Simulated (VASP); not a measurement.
VASP runs on Tl$_{2}$Pd (space group I4/mcm) share one base input (PBEsol GGA, plane waves, VASP's PBE PAW potentials (set 64)) and change the settings named in each case.

### POSCAR
```
Tl2Pd
1.0
 -3.3560000000   3.3560000000   2.8740000000
  3.3560000000  -3.3560000000   2.8740000000
  3.3560000000   3.3560000000  -2.8740000000
Pd Tl
2 4
Cartesian
  0.0000000000   0.0000000000   1.4370000000
  0.0000000000   0.0000000000   4.3110000000
  1.1115072000   4.4675072000  -0.0000000000
  2.2444928000   1.1115072000   0.0000000000
  2.2444928000  -1.1115072000   2.8740000000
  1.1115072000   2.2444928000   2.8740000000
```

INCAR:
```
# general
SYSTEM   =  Tl2Pd
PREC     =  Accurate
ENCUT    =  300
LREAL    =  .False.
LASPH    =  .True.

# electronic loop
EDIFF    =  1E-6
NELM     =  100
ALGO     =  Normal
LMAXMIX  =  4

# smearing
ISMEAR   =  -1
SIGMA    =  0.1

# functional
GGA      =  PS

# ions
ISIF     =  2

# output
LWAVE    =  .False.
LCHARG   =  .False.
```

File KPOINTS:
```
Regular mesh
0
Gamma
 5 5 5
0 0 0
```

POTCAR, in this order: Pd Tl_d (PBE.64 set). Program: vasp_std.

```tsv
change	E(σ→0) (eV/atom)	pressure (GPa)	largest force (eV/Å)	−TS (eV)
base run	-3.8855	0.19	0.008	-0.1193
GGA removed, POTCAR Pd Tl_d (LDA.64 set)	-4.2809	-2.59	0.038	-0.1196
GGA_COMPAT = .FALSE., LNONCOLLINEAR = .TRUE., LSORBIT = .TRUE., MAGMOM = 0.0 0.0 0.0 0.0 0.0 0.0 0.0 0.0 0.0 0.0 0.0 0.0 0.0 0.0 0.0 0.0 0.0 0.0, program vasp_ncl	-4.1013	-0.45	0.012	-0.1177
KPOINTS 3×3×3 Γ-centred mesh	-3.9542	-0.88	0.059	-0.0424
```
 Energies of different potentials or functionals have different zeros.  Unless said otherwise, spin-orbit coupling is left out, though it shifts the bands of the heavy elements here. At 300 eV the pressure can carry a Pulay error. Going from the 3×3×3 to the 5×5×5 mesh moves the pressure by more than spin-orbit coupling does, and no denser mesh was run, so the base values aren't shown to be converged in k-points.

Left out are runs that ran out of time, are held back, or changed the cell or the kind of run, fixed moments of cells without a moment, rows past the twelfth, gaps on odd meshes, pressures of charged cells and columns that move by less than the noise.

The structure comes from a measured Tl2Pd entry (I4/mcm) of the Crystallography Open Database, whose conditions weren't checked. The cell was not relaxed at this level.
